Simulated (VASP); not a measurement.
# Ti5B7N12 in VASP: further runs, part 4 of 4

VASP 6.6.1.

### 7 Molecular dynamics, PBE

Contents of INCAR:

```
PREC     = Normal         # precision mode
ENCUT    = 440            # plane-wave cutoff, eV
EDIFF    = 1E-5           # SCF threshold, eV
ISMEAR   = -1             # smearing method
SIGMA    = 0.2482         # smearing width, eV
LREAL    = False          # projectors in reciprocal space
LASPH    = True           # aspherical terms in the spheres
NELM     = 120            # most SCF steps
ALGO     = Normal         # electronic algorithm
ISIF     = 2              # what is computed and relaxed
LWAVE    = False          # write WAVECAR
LCHARG   = False          # write CHGCAR
GGA      = PE             # functional
NBANDS   = 88             # bands
ISYM     = 0            
IBRION   = 0              # ionic algorithm
NSW      = 40             # ionic steps
POTIM    = 1.5            # step
TEBEG    = 2880.0       
TEEND    = 2880.0       
NELMIN   = 4            
RANDOM_SEED= 10840 0 0    
MDALGO   = 3            
LANGEVIN_GAMMA= 30 30 30     
GGA_COMPAT= False        
MAXMIX   = 40
```

Contents of KPOINTS:

```
Automatic mesh
0
Gamma
  1 1 1
  0.25 0.25 0.25
```

Contents of POSCAR:

```
Ti5B7N12
1.0
    6.0637790000     -0.1437410000      0.1403350000
   -0.1437410000      6.1871700000     -0.0470690000
    0.1403350000     -0.0470690000      6.1640550000
Ti N B
5 12 7
Direct
    0.0774398663      0.3646809756      0.2757586247
    0.5504945093      0.2902157082      0.7260476858
    0.5041526406      0.9467456558      0.4086050276
    0.2648101216      0.5818651058      0.7655561781
    0.5865221378      0.3869616158      0.2338999076
    0.9547940615      0.6175554548      0.5920237386
    0.7599366801      0.7909899886      0.1596885938
    0.2369451984      0.2549018001      0.9084651784
    0.6045821751      0.5861196978      0.7658213853
    0.3713934050      0.2166513320      0.4779425150
    0.9894097864      0.4950981150      0.9984155253
    0.3657121164      0.8245376450      0.9275836492
    0.6011962702      0.1571122036      0.9892647942
    0.7637871112      0.2552491447      0.3602075410
    0.3595337363      0.6013615265      0.3873016083
    0.7546123538      0.0318387100      0.6278487029
    0.0553527265      0.9107091056      0.3668637261
    0.8249749086      0.6248123601      0.8607491435
    0.1661270964      0.6851034773      0.4497571713
    0.9760663286      0.9698057922      0.1843465611
    0.9205188902      0.8642843731      0.5455775531
    0.0660240104      0.1222207529      0.9700876880
    0.9187629609      0.9626602093      0.8239927737
    0.5372455681      0.9377071102      0.9818783727
```

Potentials or basis: VASP PAW PBE potentials, release 64 (Ti_sv, N, B).

Run with:

```
$ cat potpaw_PBE.64/Ti_sv/POTCAR potpaw_PBE.64/N/POTCAR potpaw_PBE.64/B/POTCAR > POTCAR
$ mpirun -np 1 vasp_std > vasp.out
```

OUTCAR:

```text
PREC = Normal
   ENCUT = 440
   EDIFF = 1E-5
   ISMEAR = -1
   LREAL = False
   LASPH = True
   NELM = 120
   ISIF = 2
   GGA = PE
   ISYM = 0
   IBRION = 0
   NSW = 40
   POTIM = 1.5
   TEBEG = 2880.0
   NELMIN = 4

 ion  position               nearest neighbor table
   1  0.077  0.365  0.276-  11 2.01  14 2.04  19 2.29  15 2.32  22 2.39
   2  0.550  0.290  0.726-   9 1.86  13 1.88  10 1.95  16 2.13   8 2.17   4 2.56   3 2.88
   3  0.504  0.947  0.409-  10 1.92  16 2.12  15 2.28   2 2.88
   4  0.265  0.582  0.766-  12 1.88   9 2.06  19 2.18  11 2.20   8 2.22   6 2.23   2 2.56
   5  0.587  0.387  0.234-  14 1.61  13 2.06  15 2.14  10 2.20
   6  0.955  0.618  0.592-  19 1.56  21 1.58  18 1.80   4 2.23
   7  0.760  0.791  0.160-  20 1.69
   8  0.237  0.255  0.908-  22 1.34   2 2.17   4 2.22
   9  0.605  0.586  0.766-  18 1.49   2 1.86   4 2.06
  10  0.371  0.217  0.478-   3 1.92   2 1.95   5 2.20
  11  0.989  0.495  0.998-  18 1.59   1 2.01   4 2.20
  12  0.366  0.825  0.928-  24 1.28   4 1.88
  13  0.601  0.157  0.989-  24 1.40   2 1.88   5 2.06
  14  0.764  0.255  0.360-   5 1.61   1 2.04
  15  0.360  0.601  0.387-  19 1.34   5 2.14   3 2.28   1 2.32
  16  0.755  0.032  0.628-  21 1.54  23 1.67   3 2.12   2 2.13
  17  0.055  0.911  0.367-  20 1.31  21 1.37  19 1.67
  18  0.825  0.625  0.861-   9 1.49  11 1.59   6 1.80  23 2.15
  19  0.166  0.685  0.450-  15 1.34   6 1.56  17 1.67  21 1.96   4 2.18   1 2.29
  20  0.976  0.970  0.184-  17 1.31   7 1.69  22 1.69
  21  0.921  0.864  0.546-  17 1.37  16 1.54   6 1.58  23 1.81  19 1.96
  22  0.066  0.122  0.970-   8 1.34  23 1.60  20 1.69   1 2.39
  23  0.919  0.963  0.824-  22 1.60  16 1.67  21 1.81  18 2.15
  24  0.537  0.938  0.982-  12 1.28  13 1.40

IMPORTANT INFORMATION: All symmetrisations will be switched off!
NOSYMM: (Re-)initialisation of all symmetry stuff for point group C_1.

----------------------------------------------------------------------------------------

                                     Primitive cell

  volume of cell :     231.0000

  direct lattice vectors                    reciprocal lattice vectors
     6.063779000 -0.143741000  0.140335000     0.165090219  0.003807022 -0.003729484
    -0.143741000  6.187170000 -0.047069000     0.003807022  0.161721962  0.001148243
     0.140335000 -0.047069000  6.164055000    -0.003729484  0.001148243  0.162324545

  length of vectors
     6.067105665  6.189018466  6.165831935     0.165176217  0.161770841  0.162371443

  position of ions in fractional coordinates (direct lattice)
     0.077439866  0.364680976  0.275758625
     0.550494509  0.290215708  0.726047686
     0.504152641  0.946745656  0.408605028
     0.264810122  0.581865106  0.765556178
     0.586522138  0.386961616  0.233899908
     0.954794062  0.617555455  0.592023739
[... 16 lines left out ...]
     0.918762961  0.962660209  0.823992774
     0.537245568  0.937707110  0.981878373

  ion indices of the primitive-cell ions
   primitive index   ion index
                 1           1
                 2           2
                 3           3
                 4           4
                 5           5
                 6           6
[... 16 lines left out ...]
                23          23
                24          24

----------------------------------------------------------------------------------------

 KPOINTS: Automatic mesh

Automatic generation of k-mesh.
 Grid dimensions read from file:
 generate k-points for:    1    1    1

 Generating k-lattice:
[... 41 lines left out ...]
   NSW    =     40    number of steps for IOM
   IBRION =      0    ionic relax: 0-MD 1-quasi-New 2-CG
   NFREE  =      0    steps in history (QN), initial steepest desc. (CG)
   ISIF   =      2    stress and relaxation
   ISYM   =      0    0-nonsym 1-usesym 2-fastsym
   POTIM  = 1.5000    time-step for ionic-motion
   TEBEG  = 2880.0;   TEEND  =2880.0 temperature during run
   PSTRESS=    0.0 pullay stress
   NELECT =     141.0000    total number of electrons
   NUPDOWN=      -1.0000    fix difference up-down
   EMIN   =  10.00;   EMAX   =-10.00  energy-range for DOS
   EFERMI =   0.00;   METHOD = LEGACY
   ISMEAR =    -1;   SIGMA  =   0.25  broadening in eV -4-tet -1-fermi 0-gaus
   EFERMI_NEDOS =   21; number of points for ismear=-14 and -15
   IALGO  =     38    algorithm
   IMIX   =      4    mixing-type and parameters
     AMIX     =   0.40;   BMIX     =  1.00
     AMIX_MAG =   1.60;   BMIX_MAG =  1.00
  volume/ion in A,a.u.               =       9.63        64.95
  Fermi-wavevector in a.u.,A,eV,Ry     =   1.388707  2.624275 26.238922  1.928506
  Thomas-Fermi vector in A             =   2.512807
   LORBIT       =      0    0 simple, 1 ext, 2 COOP (PROOUT), +10 PAW based schemes
   GGA     = PE    functional components
   LHFCALC =     F    Hartree Fock is set to
   AEXX    =    0.0000 exact exchange contribution
   IVDW    =     0    specifies the selected vdW correction
   LEPSILON=     F    determine dielectric tensor
   LRPA    =     F    only Hartree local field effects (RPA)
 molecular dynamics for ions
 non-spin polarized calculation
  energy-cutoff  :      440.00
  volume of cell :      231.00
 maximum number of plane-waves:      4842
   NGX = 21   NGY = 21   NGZ = 21

--------------------------------------- Ionic step        1  -------------------------------------------

 number of electron     141.0000013 magnetization

 Free energy of the ion-electron system (eV)
  ---------------------------------------------------
  ext. energy  EPLUGINS =         0.00000000
  ---------------------------------------------------
  free energy    TOTEN  =      -187.82562290 eV

  energy without entropy =     -186.32612901  energy(sigma->0) =     -187.07587595

------------------------ aborting loop because EDIFF is reached ----------------------------------------

  FORCE on cell =-STRESS in cart. coord.  units (eV):
  Direction    XX          YY          ZZ          XY          YZ          ZX
  --------------------------------------------------------------------------------------
  -------------------------------------------------------------------------------------
  Total        6.1599167      6.7909910      8.4034996     -3.7547100     -1.4766648      2.6587713
  in kB       42.7241510     47.1011768     58.2852663    -26.0420400    -10.2419000     18.4407927
  external PRESSURE =      49.3701980 kB  Pullay stress =       0.0000000 kB
[... 181 lines left out ...]
  ENERGY OF THE ELECTRON-ION-THERMOSTAT SYSTEM (eV)
  ---------------------------------------------------
% ion-electron   TOTEN  =      -187.057503  see above
  kinetic energy EKIN   =         8.712016
  kin. lattice  EKIN_LAT=         0.000000  (temperature 2808.28 K)
  nose potential ES     =         0.000000
  nose kinetic   EPS    =         0.000000
  ---------------------------------------------------
  total energy   ETOTAL =      -178.345486 eV

[... ionic steps 4 to 37 ...]

--------------------------------------- Ionic step       38  -------------------------------------------

 number of electron     140.9999943 magnetization

------------------------ aborting loop because EDIFF is reached ----------------------------------------
[... 131 lines left out ...]
--------------------------------------- Ionic step       40  -------------------------------------------

 number of electron     141.0000028 magnetization

 Free energy of the ion-electron system (eV)
  ---------------------------------------------------
  ext. energy  EPLUGINS =         0.00000000
  ---------------------------------------------------
  free energy    TOTEN  =      -188.22688899 eV

  energy without entropy =     -186.71143982  energy(sigma->0) =     -187.46916441

 E-fermi :   6.8096     XC(G=0): -11.3338

 val. band max:        6.6585322229   @ k =   0.2500   0.2500   0.2500
 cond. band min:       6.8491366279   @ k =   0.2500   0.2500   0.2500
 fundamental gap:      0.1906044050
 Fermi energy:         6.8096449180

 k-point     1 :       0.2500    0.2500    0.2500
  band No.  band energies     occupation
      1     -50.8822      2.00000
      2     -50.7714      2.00000
      3     -50.7268      2.00000
      4     -50.3384      2.00000
      5     -50.0059      2.00000
      6     -27.4727      2.00000
[... 74 lines left out ...]
     81       8.7309      0.00087
     82       8.8839      0.00047
 [bands above 82 left out]

------------------------ aborting loop because EDIFF is reached ----------------------------------------

  FORCE on cell =-STRESS in cart. coord.  units (eV):
  Direction    XX          YY          ZZ          XY          YZ          ZX
  --------------------------------------------------------------------------------------
  -------------------------------------------------------------------------------------
  Total        4.4708902     23.5473396     16.8816056      7.5399659    -15.0490652    -17.5716456
  in kB       31.0093456    163.3204051    117.0879902     52.2959414   -104.3777965   -121.8739922
  external PRESSURE =     103.8059136 kB  Pullay stress =       0.0000000 kB
[... 45 lines left out ...]
  ENERGY OF THE ELECTRON-ION-THERMOSTAT SYSTEM (eV)
  ---------------------------------------------------
% ion-electron   TOTEN  =      -188.226889  see above
  kinetic energy EKIN   =         8.457612
  kin. lattice  EKIN_LAT=         0.000000  (temperature 2726.28 K)
  nose potential ES     =         0.000000
  nose kinetic   EPS    =         0.000000
  ---------------------------------------------------
  total energy   ETOTAL =      -179.769277 eV
```

Run time: 15 min. Hardware: 1 thread of Intel Xeon 8259CL, shared host; peak memory 0.22 GiB.

The path:
```csv
step,potential energy change (eV),largest force (eV/Å),pressure (GPa),volume (Å³),temperature (K)
1,0.0000,6.8417,4.94,231.00,2938
2,0.5161,10.0667,5.03,231.00,2921
3,0.7681,11.7705,4.29,231.00,2808
4,0.4144,9.0775,2.64,231.00,2839
5,-0.2301,5.9286,0.52,231.00,2977
6,-0.4131,5.6703,-1.06,231.00,2810
7,-0.4773,5.1868,-1.61,231.00,2484
8,-0.3875,5.6668,-1.44,231.00,2434
9,-0.2557,5.8113,-0.77,231.00,2436
10,0.0484,7.0713,0.14,231.00,2301
11,-0.1152,8.1687,0.76,231.00,2364
12,-0.5880,8.3661,1.20,231.00,2340
13,-1.1676,6.4110,1.40,231.00,2651
14,-1.6831,6.3460,1.44,231.00,3159
15,-1.8336,6.6674,2.02,231.00,3169
16,-1.4693,10.3269,3.43,231.00,2963
17,-0.7750,15.6726,5.57,231.00,2798
18,-0.8396,16.5341,6.54,231.00,2884
19,-1.7128,13.2685,6.60,231.00,3101
20,-3.1523,7.0634,5.48,231.00,3512
21,-3.9432,6.7989,5.30,231.00,3752
22,-4.0839,9.7074,5.88,231.00,3696
23,-3.8616,11.9804,6.66,231.00,3478
24,-3.3735,12.1129,7.41,231.00,3069
25,-2.8526,10.3058,7.65,231.00,2840
26,-2.3631,10.0681,7.63,231.00,2843
27,-2.1475,9.1757,7.31,231.00,2890
28,-1.9689,7.9223,7.02,231.00,2844
29,-2.0023,10.2221,6.71,231.00,3036
30,-2.4341,8.4549,5.80,231.00,3416
31,-2.6591,7.9667,4.98,231.00,3635
32,-2.5533,9.9775,4.32,231.00,3950
33,-2.1697,11.9306,4.43,231.00,4220
34,-1.8109,12.1993,4.67,231.00,4285
35,-1.7176,8.8517,4.52,231.00,4299
36,-1.6582,7.2340,4.92,231.00,4339
37,-1.3657,7.6417,6.10,231.00,4131
38,-0.9030,7.4455,7.68,231.00,3450
39,-0.5218,6.6498,9.32,231.00,2877
40,-0.4013,7.3213,10.38,231.00,2726
```

Caveat: the k points lie up to 1.04 Å⁻¹ apart; the cutoff is under 1.25 times the usual one of these potentials, so pressure, stress and relaxed cells hold a basis-set (Pulay) error.

### 8 Summary

| task | cell | cutoff (eV) | smearing | gap on the mesh (eV) | pressure (GPa) | largest force (eV/Å) |
| --- | --- | --- | --- | --- | --- | --- |
| single point | as given, atomic positions A | 520 | fermi-dirac 0.2482 eV | none | 9.9 | 7.06 |
| single point | as given, atomic positions B | 520 | fermi-dirac 0.1379 eV | none | -2.4 | 4.71 |
| single point | as given, atomic positions C | 520 | fermi-dirac 0.1379 eV | none | 0.4 | 3.78 |
| single point | as given, atomic positions D | 520 | fermi-dirac 0.1379 eV | none | -2.5 | 4.56 |
| molecular dynamics | as given, atomic positions E | 440 | fermi-dirac 0.3447 eV | - | - | - |
| molecular dynamics | as given, atomic positions F | 440 | fermi-dirac 0.2482 eV | - | - | - |

Alike in all rows: level PBE; potentials or basis VASP PAW PBE potentials, release 64 (Ti_sv, N, B); no spin polarisation; k mesh 1 × 1 × 1, shifted.

Caveats: all runs use coarse meshes; the atoms stand as in a frame of molecular dynamics (at least some runs); the cutoff is under 1.25 times the usual one of these potentials, so pressure, stress and relaxed cells hold a basis-set (Pulay) error (at least some runs).

Absolute energies hang on the potentials; compare differences alone.
